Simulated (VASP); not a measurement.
VASP runs on InN (space group P6_3mc) share one base input (PBE GGA, plane waves, VASP's PBE PAW potentials (set 64)) and change the settings named in each case.

INCAR:
```
ALGO = Normal
EDIFF = 1E-6
ENCUT = 400
GGA = PE
ISIF = 2
ISMEAR = -1
LASPH = .TRUE.
LCHARG = .FALSE.
LMAXMIX = 4
LREAL = .FALSE.
LWAVE = .FALSE.
NELM = 100
PREC = Accurate
SIGMA = 0.1
SYSTEM = InN
```

**POSCAR**
```
InN
11.593530
  0.3096888523   0.0000000000   0.0000000000
 -0.1548443830   0.2681983831   0.0000000000
  0.0000000000   0.0000000000   0.5000000000
In N
2 2
direct
  0.6666670000   0.3333330000   0.5004800000
  0.3333330000   0.6666670000   0.0004800000
  0.6666670000   0.3333330000   0.8795200000
  0.3333330000   0.6666670000   0.3795200000
```

**KPOINTS**
```
kpoints
0
gamma
 14 14 8
0 0 0
```

POTCAR, in this order: In_d N (PBE.64 set). Program: vasp_std.

```json
[
 {"change": "base run", "E(σ→0) (eV/atom)": "-5.3546", "pressure (GPa)": "-2.83", "largest force (eV/Å)": "0.001", "−TS (eV)": "-0.0017"},
 {"change": "ISYM = 0", "E(σ→0) (eV/atom)": "-5.3546", "pressure (GPa)": "-2.83", "largest force (eV/Å)": "0.001", "−TS (eV)": "-0.0017"},
 {"change": "EDIFF = 1E-10", "E(σ→0) (eV/atom)": "-5.3546", "pressure (GPa)": "-2.84", "largest force (eV/Å)": "0.001", "−TS (eV)": "-0.0017"},
 {"change": "NBANDS = 22 (the same as the default here, so no real change)", "E(σ→0) (eV/atom)": "-5.3546", "pressure (GPa)": "-2.83", "largest force (eV/Å)": "0.001", "−TS (eV)": "-0.0017"},
 {"change": "SIGMA = 0.8", "E(σ→0) (eV/atom)": "-5.2758", "pressure (GPa)": "0.53", "largest force (eV/Å)": "0.018", "−TS (eV)": "-1.6972"},
 {"change": "KPOINTS 14×14×8 Γ-centred mesh shifted by (0.5, 0.5, 0.5)", "E(σ→0) (eV/atom)": "-5.3546", "pressure (GPa)": "-2.83", "largest force (eV/Å)": "0.001", "−TS (eV)": "-0.0019"},
 {"change": "KPOINTS 17×17×9 Γ-centred mesh", "E(σ→0) (eV/atom)": "-5.3546", "pressure (GPa)": "-2.83", "largest force (eV/Å)": "0.001", "−TS (eV)": "-0.0018"}
]
```
 Energies of different potentials or functionals have different zeros.  Unless said otherwise, spin-orbit coupling is left out, though it shifts the bands of the heavy elements here. At 400 eV the pressure can carry a Pulay error.

Left out are runs that ran out of time, are held back, or changed the cell or the kind of run, fixed moments of cells without a moment, rows past the twelfth, gaps on odd meshes, pressures of charged cells and columns that move by less than the noise.

The structure comes from a computed database's InN entry; how it stands against other phases isn't given here. The cell was not relaxed at this level, its lattice was scaled by up to 2.5 %.
